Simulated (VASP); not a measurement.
VASP runs on Y₂Zr (space group Fd-3m) share one base input (PBE GGA, plane waves, VASP's PBE PAW potentials (set 64)) and change the settings named in each case.

INCAR:
```
! general
SYSTEM  = Y2Zr
PREC    = Accurate
ENCUT   = 300
LREAL   = .False.   ! projection in real space or not
LASPH   = .True.

! electronic loop
EDIFF   = 1E-6
NELM    = 100   ! most electronic steps
ALGO    = Normal   ! blocked Davidson
LMAXMIX = 4   ! l cut-off of mixed one-centre charges

! smearing
ISMEAR  = 0
SIGMA   = 0.1

! functional
GGA     = PE

! ions
ISIF    = 2

! output
LWAVE   = .False.
LCHARG  = .False.
```

File POSCAR:
```
Y2Zr
1
    0.0000000000     4.7988300000     4.7988300000
    4.7988300000     0.0000000000     4.7988300000
    4.7988300000     4.7988300000     0.0000000000
Y Zr
4 2
Direct
  0.1250000000   0.1250000000   0.1250000000
  0.6250000000   0.1250000000   0.1250000000
  0.1250000000   0.6250000000   0.1250000000
  0.1250000000   0.1250000000   0.6250000000
  0.7500000000   0.7500000000   0.7500000000
  0.5000000000   0.5000000000   0.5000000000
```

**KPOINTS**
```
Regular mesh
0
Gamma
  3 3 3
```

POTCAR, in this order: Y_sv Zr_sv (PBE.64 set). Program: vasp_std.

```csv
change,E(σ→0) (eV/atom),pressure (GPa),−TS (eV)
base run,-6.3322,-7.56,-0.1684
"GGA removed, POTCAR Y_sv Zr_sv (LDA.64 set)",-6.7428,(withheld),-0.1570
"GGA_COMPAT = .FALSE., LNONCOLLINEAR = .TRUE., LSORBIT = .TRUE., MAGMOM = 0.0 0.0 0.0 0.0 0.0 0.0 0.0 0.0 0.0 0.0 0.0 0.0 0.0 0.0 0.0 0.0 0.0 0.0, program vasp_ncl",-6.3887,-7.55,-0.1685
KPOINTS 4×4×4 Γ-centred mesh,-6.3387,-7.66,-0.1409
```

**Question.** Fill in the missing entry.

**Answer.** 
- GGA removed, POTCAR Y_sv Zr_sv (LDA.64 set), pressure (GPa): -10.42

Energies of different potentials or functionals have different zeros.  At 300 eV the pressure can carry a Pulay error. −TS is not converged on the 3×3×3 mesh: the denser mesh moves it by more than the change of functional does.

Left out are runs that ran out of time, are held back, or changed the cell or the kind of run, fixed moments of cells without a moment, rows past the twelfth, gaps on odd meshes, pressures of charged cells and columns that move by less than the noise.

The structure was generated: Y2Zr was put into an ordered model structure, which need not be its known phase. The cell was not relaxed at this level.
